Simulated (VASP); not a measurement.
Set up this calculation in VASP 6.6.1, as the native input.

```yaml
Task: single point
Functional: PBE
Dispersion: D3(BJ)
Potentials_or_basis: VASP PAW PBE potentials, release 64 (W_sv, N, S)
Cutoff: 520 eV
k_mesh: 15 × 15 × 1
Occupations: gaussian, width 0.1 eV
Spin: no spin polarisation
Dipole_correction: yes
Further_INCAR_settings: ALGO = Fast; EDIFF = 1e-06; NBANDS = 30
```

The structure of W2S2N lies in POSCAR:

```
W2S2N
1.0
    2.9367519294      0.0000000000      0.0000000000
   -1.4683759647      2.5952058933      0.0000000000
    0.0000000000      0.0000000000     36.0258095696
W N S
2 1 2
Direct
    0.3341214855      0.6682429710      0.5114056436
    0.6658785145      0.3317570290      0.4323621830
    0.0000000000      0.0000000000      0.4718839133
    0.6616783916      0.3233567832      0.5577349745
    0.3383216084      0.6766432168      0.3860328521
```

The cell was built by a generator and needn't be a form met in nature.

The cell isn't the ideal one: strain along x -0.020, atoms relaxed.

The input as run:

INCAR

```
SYSTEM = W2S2N
  ALGO = Fast
  DIPOL = 0.5 0.5 0.472
  EDIFF = 1E-6
  ENCUT = 520
  GGA = PE
  IDIPOL = 3
  ISIF = 2
  ISMEAR = 0
  IVDW = 12
  LASPH = .TRUE.
  LCHARG = .FALSE.
  LDIPOL = .TRUE.
  LREAL = .FALSE.
  LWAVE = .FALSE.
  NBANDS = 30
  NELM = 100
  PREC = Accurate
  SIGMA = 0.1
```

KPOINTS

```
k-points
0
G
  15 15 1
  0 0 0
```

Potentials or basis: VASP PAW PBE potentials, release 64 (W_sv, N, S).

The run is started by

```bash
$ cat potpaw_PBE.64/W_sv/POTCAR potpaw_PBE.64/N/POTCAR potpaw_PBE.64/S/POTCAR > POTCAR
$ mpirun -np 1 vasp_std > vasp.out
```

Results of the run:

* Largest force: 0.074 eV/Å
* Band gap on the k mesh: none (metal or under the smearing width)
* Dispersion energy per atom: -0.377 eV

It took 15 min on 1 thread of Intel(R) Xeon(R) Platinum 8259CL CPU @ 2.50GHz (Skylake/Cascade Lake), on a shared host, peak memory 0.74 GiB.
